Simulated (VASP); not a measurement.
These are vdW-DF2, VASP's PBE PAW potentials (set 64) (plane waves; VASP) values and carry that method's errors.

The input files of a VASP run:

INCAR:
```
SYSTEM  =  Os
PREC  =  Accurate; ENCUT  =  520; LREAL  =  F
LASPH  =  T; ICHARG  =  11
EDIFF  =  1E-7; NELM  =  100; ALGO  =  Normal
LMAXMIX  =  6
ISMEAR  =  0; SIGMA  =  0.05
GGA  =  ML; LUSE_VDW  =  T; AGGAC  =  0.0
ZAB_VDW  =  -1.8867
LWAVE  =  F; LCHARG  =  F; LORBIT  =  11
```

**POSCAR**
```
Os
2.8276580
  0.4999999878  -0.8660252447   0.0000000000
  0.4999999878   0.8660252447   0.0000000000
  0.0000000000   0.0000000000   1.5702010516
Os
2
Direct
  0.3333330000   0.6666670000   0.2500000000
  0.6666670000   0.3333330000   0.7500000000
```

**KPOINTS**
```
k-points along high-symmetry lines
10
Line-mode
Reciprocal
  0.000000   0.000000   0.000000 ! GAMMA
  0.000000   0.500000   0.000000 ! M

  0.000000   0.500000   0.000000 ! M
 -0.333333   0.666667   0.000000 ! K

 -0.333333   0.666667   0.000000 ! K
  0.000000   0.000000   0.000000 ! GAMMA

  0.000000   0.000000   0.000000 ! GAMMA
  0.000000   0.000000   0.500000 ! A

  0.000000   0.000000   0.500000 ! A
  0.000000   0.500000   0.500000 ! L

  0.000000   0.500000   0.500000 ! L
 -0.333333   0.666667   0.500000 ! H

 -0.333333   0.666667   0.500000 ! H
  0.000000   0.000000   0.500000 ! A

  0.000000   0.500000   0.500000 ! L
  0.000000   0.500000   0.000000 ! M

 -0.333333   0.666667   0.500000 ! H
 -0.333333   0.666667   0.000000 ! K
```

POTCAR, in this order: Os (PBE.64 set). Program: vasp_std. Read from the step before: CHGCAR.

The run wrote:

### OSZICAR
```
       N       E                     dE             d eps       ncg     rms          rms(c)
DAV:   1     0.111968381818E+03    0.11197E+03   -0.76629E+03  2160   0.126E+03
DAV:   2    -0.642185362572E+01   -0.11839E+03   -0.10722E+03  2304   0.390E+02
DAV:   3    -0.143392348012E+02   -0.79174E+01   -0.71816E+01  2772   0.791E+01
DAV:   4    -0.145406140757E+02   -0.20138E+00   -0.19854E+00  2292   0.137E+01
DAV:   5    -0.145432822442E+02   -0.26682E-02   -0.26672E-02  2544   0.129E+00
DAV:   6    -0.145433679542E+02   -0.85710E-04   -0.85710E-04  2532   0.186E-01
DAV:   7    -0.145433702534E+02   -0.22992E-05   -0.22994E-05  2624   0.248E-02
DAV:   8    -0.145433703322E+02   -0.78770E-07   -0.77501E-07  2136   0.383E-03
   1 F= -.14543370E+02 E0= -.14542781E+02  d E =-.117787E-02
```

### OUTCAR
```
 val. band max:        8.6083910463   @ k =   0.0000   0.0000   0.3889

 cond. band min:       8.6552208637   @ k =   0.0000   0.0000   0.0556



 k-point     1 :       0.0000    0.0000    0.0000
  band No.  band energies     occupation
      1      -1.5059      2.00000
      2       1.5903      2.00000
      3       5.7915      2.00000
      4       5.7916      2.00000
      5       6.0727      2.00000
      6       6.5138      2.00000
      7       6.5138      2.00000
      8       7.0086      2.00000
      9       7.0086      2.00000
     10       8.7936      0.00000
     11       9.8723      0.00000
     12       9.8724      0.00000

 k-point     2 :       0.0000    0.0556    0.0000
  band No.  band energies     occupation
      1      -1.3933      2.00000
      2       1.6894      2.00000
      3       5.5566      2.00000
      4       5.8871      2.00000
      5       6.2810      2.00000
      6       6.4518      2.00000
      7       6.6023      2.00000
      8       6.8903      2.00000
      9       6.9334      2.00000
     10       8.1424      2.00000
     11       9.9231      0.00000
     12      10.6826      0.00000

 k-point     3 :       0.0000    0.1111    0.0000
  band No.  band energies     occupation
      1      -1.0638      2.00000
      2       1.9679      2.00000
      3       5.1948      2.00000
      4       6.1699      2.00000
      5       6.2610      2.00000
      6       6.4267      2.00000
      7       6.6233      2.00000
      8       6.7330      2.00000
      9       6.8632      2.00000
     10       7.4733      2.00000
     11      10.0531      0.00000
     12      11.9429      0.00000

 k-point     4 :       0.0000    0.1667    0.0000
  band No.  band energies     occupation
      1      -0.5442      2.00000
      2       2.3561      2.00000
      3       4.8484      2.00000
      4       5.6559      2.00000
      5       6.0362      2.00000
      6       6.4603      2.00000
      7       6.6275      2.00000
...
```

Os is a metal: the "val. band max" and "cond. band min" lines give only the highest filled and lowest empty levels among the k-points of this path, not a band gap. The run sets its Fermi level and occupations by filling these k-points alone, so the true Fermi level has to come from the earlier run on a full mesh. The density is held fixed in this step, so its total energy and stress have no physical meaning. Unless said otherwise, spin-orbit coupling is left out, though it shifts the bands of the heavy elements here.

The compound is Os in the hcp structure. It was relaxed first, which changed the volume by +10 %.
